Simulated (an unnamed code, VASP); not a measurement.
# RbVS3: VASP beside the unnamed code

Wanted: the spread between two codes on one cell, functional and k mesh. The cell is generated by rule, not measured, and may not be a known phase. The cell is taken from a series of runs on this material, whose earlier steps may have relaxed, scaled, displaced or heated it; both programs get it as it stands.

Main program and level: unnamed code; plane waves, with VASP 6.6.1 beside it; PBEsol.

## (1) The structure

Symmetry: I4/mcm, No. 140, tetragonal system. Conventional cell: a = 6.566 Å, b = 6.566 Å, c = 18.571 Å, α = 90.00°, β = 90.00°, γ = 90.00°. Rb has 12 S at 3.28 Å nearest. Nearest to V lie 6 S at 2.28 to 2.36 Å. Nearest to S lie 2 V at 2.28 to 2.36 Å and 4 Rb at 3.28 Å. Nearest to S lie 2 V at 2.32 Å and 4 Rb at 3.28 Å. S has 2 V at 2.32 Å and 4 Rb at 3.28 Å nearest. Farther neighbours and most contacts between anions are not listed.

## (2) the unnamed code: relaxation of cell and atoms, PBEsol

The unnamed code runs on its PAW soft_1 files.

The relaxed volume is the usual yardstick between codes: in a stiff, nearly cubic crystal its relative difference is about their pressure difference at one cell divided by the bulk modulus.

The input, input.yaml:

```yaml
crystal:
  lattice:
    - [0.0, -4.6426622666, -4.6426622666]
    - [0.0, -4.6426622666, 4.6426622666]
    - [-9.2853245332, -4.6426622666, 0.0]
  atoms:
    - { symbol: Rb, position: [0.75, 0.75, 0.5] }
    - { symbol: Rb, position: [0.25, 0.25, 0.5] }
    - { symbol: Rb, position: [0.5, 0.5, 0.0] }
    - { symbol: Rb, position: [0.0, 0.0, 0.0] }
    - { symbol: V, position: [0.375, 0.875, 0.25] }
    - { symbol: V, position: [0.875, 0.375, 0.25] }
    - { symbol: V, position: [0.125, 0.625, 0.75] }
    - { symbol: V, position: [0.625, 0.125, 0.75] }
    - { symbol: S, position: [0.6293078731, 0.6206921269, 0.25] }
    - { symbol: S, position: [0.1206921269, 0.1293078731, 0.25] }
    - { symbol: S, position: [0.3793078731, 0.3706921269, 0.75] }
    - { symbol: S, position: [0.8706921269, 0.8793078731, 0.75] }
    - { symbol: S, position: [0.6206921269, 0.1206921269, 0.25] }
    - { symbol: S, position: [0.1293078731, 0.6293078731, 0.25] }
    - { symbol: S, position: [0.3706921269, 0.8706921269, 0.75] }
    - { symbol: S, position: [0.8793078731, 0.3793078731, 0.75] }
    - { symbol: S, position: [0.25, 0.75, 0.5] }
    - { symbol: S, position: [0.75, 0.25, 0.5] }
    - { symbol: S, position: [0.0, 0.5, 0.0] }
    - { symbol: S, position: [0.5, 0.0, 0.0] }
kpoints:
  mp_grid: { grid: [6, 6, 6] }
hamiltonian:
  xc: pbesol
  pseudopotentials: { kind: paw, paw: { folder: soft_1 }, xc_functional: pbe }
scf:
  occupations: { method: methfessel_paxton, width: 0.2 }
output:
  forces: true
  stress: true
  eigenvalues: true
relax:
  adjacent_minimum: "off"
  f_tol: 0.002
  max_steps: 120
  cell: { stress_tol: 0.03 }
```

On the command line:

```sh
> dft run input.yaml --threads 4 --pin off --max-ram 16384MiB --backend cpu --events-out ev --progress --plain --runs-dir out
```

Numbers of over 12 decimals in the logs are rounded to 6 here.

The program printed:

```text
Engine: dft, aarch64-unknown-linux-gnu
Pseudopotentials: kind: paw
Pseudopotential: Rb, paw, valence charge 9, recommended cutoff 420 eV (normal), soft_1/Rb.paw
Pseudopotential: V, paw, valence charge 13, recommended cutoff 420 eV (normal), soft_1/V.paw
Pseudopotential: S, paw, valence charge 6, recommended cutoff 420 eV (normal), soft_1/S.paw
Functional definition: PBEsol
  exchange = pbesol_x
  correlation = pbesol_c
Crystal: 20 atoms, lattice volume = 400.278 Å³
Basis set: ecut = 420 eV, 7815 PW (Γ), exchange–correlation on 90×90×144 points (8 copies of the dense FFT grid, shifted against one another)
Bands: 100, of which v1, the nominal top of the filled ones, is band 80 counted from 1 (79 counted from 0)
Symmetry: 16 space group operations
Space group: I4/mcm (ITA 140), of the structure as read, at distance tolerance 7.4e-5 Å
k-points: 30 of 216
Non-local potential: Rb, projectors of the file, l = 0: 3, l = 1: 2, l = 2: 2
Non-local potential: V, projectors of the file, l = 0: 3, l = 1: 2, l = 2: 3, l = 3: 1
Non-local potential: S, projectors of the file, l = 0: 2, l = 1: 2, l = 2: 1
PAW form: soft (Blöchl's): semilocal exchange-correlation on the pseudo side does not see the compensation charge
PAW frozen core: Rb, regenerated for the run's functional, and the local potential with it (the file was generated under x = pbe(κ = 0.804, μ = 0.219515), c = pbe(β = 0.066725))
PAW frozen core: V, regenerated for the run's functional, and the local potential with it (the file was generated under x = pbe(κ = 0.804, μ = 0.219515), c = pbe(β = 0.066725))
PAW frozen core: S, regenerated for the run's functional, and the local potential with it (the file was generated under x = pbe(κ = 0.804, μ = 0.219515), c = pbe(β = 0.066725))
PAW one-centre angular grid: Rb, 110 points (default); XC on 64 Gauss nodes
PAW one-centre angular grid: V, 590 points (default); XC on 64 Gauss nodes
PAW one-centre angular grid: S, 110 points (default); XC on 64 Gauss nodes
Initial density: superposition of atomic densities (chi_scale 0.1, normalization cell, long waves kept (reshape's long-wave potential 0.00 eV rms))
Initial wavefunctions: pseudopotential atomic-orbital guess
Functional: x = pbesol(κ = 0.804, μ = 0.123457), c = pbesol(β = 0.046)
SCF iter   1: F=—  HF=-35045.357278 eV  |F-HF|=—  |Δ(HF+E_count)|=         —  Δρ=3.14e-2  dr2=6.03e0  ethr=3.10e-3  ⟨swp⟩=8.2  Hψ=13035  notcnv=0
preconditioner: auto → Kerker (q_TF=auto, 2.342 Å⁻¹)  [metal: Δε(μ)=0.008 eV  Ē_g=7.748 eV  σ=0.200 eV  W_gap=0.03  n_scr=78 (ndim 8)  ℏωp=20.3 eV  f_vac=0.000  D(μ)=11.88/eV (n_scr^D=78)]
SCF iter   2: F=—  HF=-35044.075209 eV  |F-HF|=—  |Δ(HF+E_count)|=    1.28e0  S|Δr|=    0.00e0  Δρ=1.84e-2  dr2=2.27e0  ethr=3.10e-3  ⟨swp⟩=2.0  Hψ=3835  notcnv=0  defer=48
SCF iter   3: F=—  HF=-35043.365877 eV  |F-HF|=—  |Δ(HF+E_count)|=   7.09e-1  S|Δr|=    0.00e0  Δρ=4.31e-3  dr2=1.07e-1  ethr=1.42e-3  ⟨swp⟩=2.1  Hψ=5423  notcnv=0  defer=48
SCF iter   4: F=—  HF=-35043.355063 eV  |F-HF|=—  |Δ(HF+E_count)|=   1.08e-2  S|Δr|=    0.00e0  Δρ=1.65e-3  dr2=2.22e-2  ethr=6.71e-5  ⟨swp⟩=1.0  Hψ=2983  notcnv=0  defer=48
SCF iter   5: F=—  HF=-35043.350098 eV  |F-HF|=—  |Δ(HF+E_count)|=   4.96e-3  S|Δr|=    0.00e0  Δρ=4.03e-4  dr2=8.14e-4  ethr=1.39e-5  ⟨swp⟩=2.0  Hψ=4806  notcnv=0  defer=48
SCF iter   6: F=—  HF=-35043.350174 eV  |F-HF|=—  |Δ(HF+E_count)|=   7.54e-5  S|Δr|=    0.00e0  Δρ=8.27e-5  dr2=4.64e-5  ethr=5.09e-7  ⟨swp⟩=2.0  Hψ=4378  notcnv=0  defer=48
SCF iter   7: F=—  HF=-35043.350200 eV  |F-HF|=—  |Δ(HF+E_count)|=   2.65e-5  S|Δr|=    0.00e0  Δρ=2.23e-5  dr2=5.04e-6  ethr=2.90e-8  ⟨swp⟩=2.4  Hψ=4920  notcnv=0  defer=49
SCF iter   8: F=—  HF=-35043.350200 eV  |F-HF|=—  |Δ(HF+E_count)|=   1.93e-7  S|Δr|=    0.00e0  Δρ=7.98e-6  dr2=3.74e-7  ethr=3.15e-9  ⟨swp⟩=2.4  Hψ=4623  notcnv=0  defer=49
SCF iter   9: F=-35043.350200 eV  HF=-35043.350200 eV  |F-HF|=1.91e-8  |Δ(HF+E_count)|=   1.29e-7  S|Δr|=    0.00e0  Δρ=3.06e-6  dr2=4.16e-8  ethr=6.25e-11  ⟨swp⟩=11.7  Hψ=14282  notcnv=0
SCF 1 converged in 9 iterations: F = -35043.350200 eV  dr2 = 4.16e-8
  greatest PAW one-centre occupation: 1.000 electrons in one spin orbital (limit 2), on the V atom at site 7 (counted from 0), in its partial waves of l = 0
relax step   1: F+E_penalty+E_count = -35043.35020025 eV  Δ(F+E_penalty+E_count) = +0.000e0 eV  max|allowed force component| = 5.621e-3 eV/Å  Δτ_max = 0.0000 Å  P = +0.107 GPa  Ω = 400.278 Å³  (9 SCF iters, dr2 threshold 1.00e-7 eV, accepted)
Crystal: 20 atoms, lattice volume = 400.739 Å³
Initial density: handed on by an earlier stage of this run
Initial wavefunctions: those handed on with the density
iter 1 solved again at ethr=1.06e-7 eV; its pass at ethr=3.10e-3 eV (dr2=1.69e-4 eV) is discarded
[...]
basis re-selected at this cell: Δ(F+E_penalty+E_count) = -1.631e-4 eV, ΔP = +0.000 GPa vs the last step (what re-selecting the basis moved, of the pressure what is left beyond the Pulay correction that the steps carried, after the strain that the cell walked since its last selection, with what the two solves' SCF thresholds leave and, on support functions, any second-order correction that the steps lacked; it is no m [...]
SCF converged after 5 iterations
Stability not checked: this state was not tested for a lower state beside it, because cold or Methfessel-Paxton smearing, or corrected tetrahedra, fill the levels in a way that the test cannot read (fill_not_monotonic; see scf.lower_state_search)
Free energy (F): -35043.350471 eV
Harris-Foulkes:  -35043.350471 eV  (|F-HF|=0.00e0)
Internal energy: -35043.369380 eV  (E = F + TS)
E sigma→0 (E₀):  -35043.355198 eV
Entropy (-TS):   0.018909 eV (0.945 meV/atom)
Fermi energy:    7.799606 eV
--- Per-component energies (eV) ---
  E_band       = -1136.741535
  E_kinetic    = 3178.945079
  E_local      = -9865.922547  (includes V_loc(G=0)·N_el)
  E_nonlocal   = 1494.782843
  E_hartree    = 3634.294959
  E_xc         = -2008.100820
  E_vxc        = -2091.273001  (∫ρ·V_xc dr)
  E_paw        = -21792.311505  (= ΣΔE_a)
  E_vpaw       = -1121.867817  (= ΣTr[D̂ρ^β])
  E_aug_tail   = 0.004064  (compensation charges beyond the density's cutoff)
  E_ewald      = -9686.898248
  E_core_change = 1.836795  (= ΣΔE_core)
  E_smearing   = 0.018909  (= −TS)
  E_closure    = 0.000000  (closes the sum)
  Σ components = -35043.350471   (vs F -35043.350471, Δ=0.00e0)
--- Forces (eV/Å), atoms counted from 1 ---
  atom   1  Rb     0.00000000     0.00000000    -0.00000000
  atom   2  Rb     0.00000000    -0.00000000    -0.00000000
  atom   3  Rb    -0.00000000     0.00000000     0.00000000
  atom   4  Rb     0.00000000    -0.00000000    -0.00000000
  atom   5  V     -0.00050556    -0.00000000    -0.00000000
  atom   6  V     -0.00050556     0.00000000     0.00000000
  atom   7  V      0.00050556     0.00000000     0.00000000
  atom   8  V      0.00050556    -0.00000000    -0.00000000
  atom   9  S      0.00010241     0.00000000    -0.00001145
  atom  10  S      0.00010241    -0.00000000     0.00001145
  atom  11  S     -0.00010241     0.00000000    -0.00001145
  atom  12  S     -0.00010241    -0.00000000     0.00001145
  atom  13  S      0.00010241     0.00001145     0.00000000
  atom  14  S      0.00010241    -0.00001145     0.00000000
  atom  15  S     -0.00010241     0.00001145    -0.00000000
  atom  16  S     -0.00010241    -0.00001145    -0.00000000
  atom  17  S      0.00000000     0.00000000    -0.00000000
  atom  18  S      0.00000000     0.00000000    -0.00000000
  atom  19  S     -0.00000000     0.00000000     0.00000000
  atom  20  S      0.00000000    -0.00000000    -0.00000000
  max |Σ_I F_I| component: 1.40e-17 eV/Å
--- Stress (GPa, compression-positive) ---
        0.000397      -0.000000      -0.000000
       -0.000000      -0.000987      -0.000000
       -0.000000      -0.000000      -0.000987
  P = ⅓ Tr σ = -0.0005 GPa (-0.005 kbar)
--- Band table (eV; the first three rows and the last of 30) ---
  k-point 0: bands = [... 76 lower, 7.2494, 7.2634, 7.2634, 7.6941, 7.6941, 7.6976, 8.1573, 8.1576, ... 16 higher]
  k-point 1: bands = [... 76 lower, 7.1330, 7.3091, 7.7313, 7.7313, 7.7800, 7.7800, 8.1380, 8.1772, ... 16 higher]
  k-point 2: bands = [... 76 lower, 7.1910, 7.1910, 8.0277, 8.0277, 8.0816, 8.0816, 8.1239, 8.1918, ... 16 higher]
  k-point 29: bands = [... 76 lower, 6.6327, 6.9218, 7.4817, 7.6982, 7.8923, 8.0164, 8.4245, 8.5689, ... 16 higher]
--- Relaxed structure (5 steps of the walk, 5 accepted, 1 SCFs on fresh bases) ---
  F+E_penalty+E_count = -35043.35047113 eV   max|allowed force component| = 5.056e-4 eV/Å   (the final SCF, on the basis selected at the relaxed cell)
  cell:  # Å, volume = 400.9046 Å³
    - [0, -4.646285, -4.646285]
    - [0, -4.646285, 4.646285]
    - [-9.285375, -4.646285, 0]
  atoms:
    - { symbol: Rb, position: [0.75, 0.75, 0.5] }
    - { symbol: Rb, position: [0.25, 0.25, 0.5] }
    - { symbol: Rb, position: [0.5, 0.5, 0] }
    - { symbol: Rb, position: [0, 0, 0] }
    - { symbol: V, position: [0.375057, 0.875057, 0.249885] }
    - { symbol: V, position: [0.875057, 0.375057, 0.249885] }
    - { symbol: V, position: [0.124943, 0.624943, 0.750115] }
    - { symbol: V, position: [0.624943, 0.124943, 0.750115] }
    - { symbol: S, position: [0.629611, 0.620476, 0.249913] }
    - { symbol: S, position: [0.120476, 0.129611, 0.249913] }
    - { symbol: S, position: [0.379524, 0.370389, 0.750087] }
    - { symbol: S, position: [0.870389, 0.879524, 0.750087] }
    - { symbol: S, position: [0.620476, 0.120476, 0.249913] }
    - { symbol: S, position: [0.129611, 0.629611, 0.249913] }
    - { symbol: S, position: [0.370389, 0.870389, 0.750087] }
    - { symbol: S, position: [0.879524, 0.379524, 0.750087] }
    - { symbol: S, position: [0.25, 0.75, 0.5] }
    - { symbol: S, position: [0.75, 0.25, 0.5] }
    - { symbol: S, position: [0.0, 0.5, 0] }
    - { symbol: S, position: [0.5, 0.0, 0] }
```

Run time: 2.5 min. Hardware: 4 threads of Arm Neoverse V1, shared host; peak memory 1.6 GiB.

In the SCF lines HF is the Harris–Foulkes energy and dr2 the Hartree energy of the density residual, in eV; the loop may stop once dr2 is under the threshold and the program's other checks hold. Hψ counts applications of the Hamiltonian.

[end of part 1 of 3]

[Lines on the potential files, build, host, timing and source positions are cut from VASP's logs without a mark.]

[Logs are printed without paths, hosts, clocks, repeated set-up lines and the standing remarks that a program may print on its own settings, such as how far it seeks lower states.]

[Hosts, paths, dates, database ids (printed as entryN), source tags and the programs' standing remarks are cut or masked in the printed files.]

[VASP runs that did not converge can be left out without a line of their own.]
